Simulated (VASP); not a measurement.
Level of theory: LDA (Ceperley-Alder, Perdew-Zunger), VASP's LDA PAW potentials (set 64) (plane waves; VASP).

VASP ran on this input.

**INCAR**
```
SYSTEM=Pb
PREC=Accurate; ENCUT=500; LREAL=.False.
LASPH=.True.
EDIFF=1E-6; NELM=100; ALGO=Normal
LMAXMIX=4
ISMEAR=1; SIGMA=0.1
IBRION=2; NSW=40; ISIF=3
EDIFFG=-0.02; PSTRESS=50
LWAVE=.False.; LCHARG=.False.
```

### POSCAR
```
Pb
1
    0.0000000000     2.4390734076     2.4390734076
    2.4390734076     0.0000000000     2.4390734076
    2.4390734076     2.4390734076     0.0000000000
Pb
1
Direct
  0.0000000000   0.0000000000   0.0000000000
```

### KPOINTS
```
Regular mesh
0
G
13 13 13
```

POTCAR, in this order: Pb_d (LDA.64 set). Program: vasp_std.

Energy and stress use the plane-wave basis of the starting cell. Unless said otherwise, spin-orbit coupling is left out, though it shifts the bands of the heavy elements here.

Q: What does the run give for the energy per atom (σ→0), volume per atom, band gap (on the k-mesh)?

A: 
```json
{
 "energy per atom (σ→0)": "-4.220 eV/atom",
 "band gap (on the k-mesh)": "none (metal, semimetal or under 0.01 eV)",
 "volume_per_atom": "26.89 Å³/atom"
}
```

File OSZICAR:
```
...
DAV:   2    -0.428549047385E+01    0.44159E+00   -0.89679E-01  2148   0.212E+01    0.131E+00
DAV:   3    -0.422039215512E+01    0.65098E-01   -0.26612E-01  2444   0.112E+01    0.118E-01
DAV:   4    -0.422025735322E+01    0.13480E-03   -0.33846E-03  1977   0.752E-01    0.626E-02
DAV:   5    -0.422042814235E+01   -0.17079E-03   -0.18898E-03  1929   0.434E-01    0.349E-02
DAV:   6    -0.422032615673E+01    0.10199E-03   -0.21662E-04  2137   0.277E-01    0.666E-03
DAV:   7    -0.422032231338E+01    0.38434E-05   -0.16307E-05  2075   0.566E-02    0.829E-04
DAV:   8    -0.422032231306E+01    0.31719E-09   -0.26885E-07  1087   0.604E-03
   3 F= -.33812846E+01 E0= -.33812085E+01  d E =-.355262E-01
```

The compound is Pb in the fcc structure. This run relaxes it under an external pressure of 5 GPa. Symmetry was kept, so distortions that lower it aren't found.
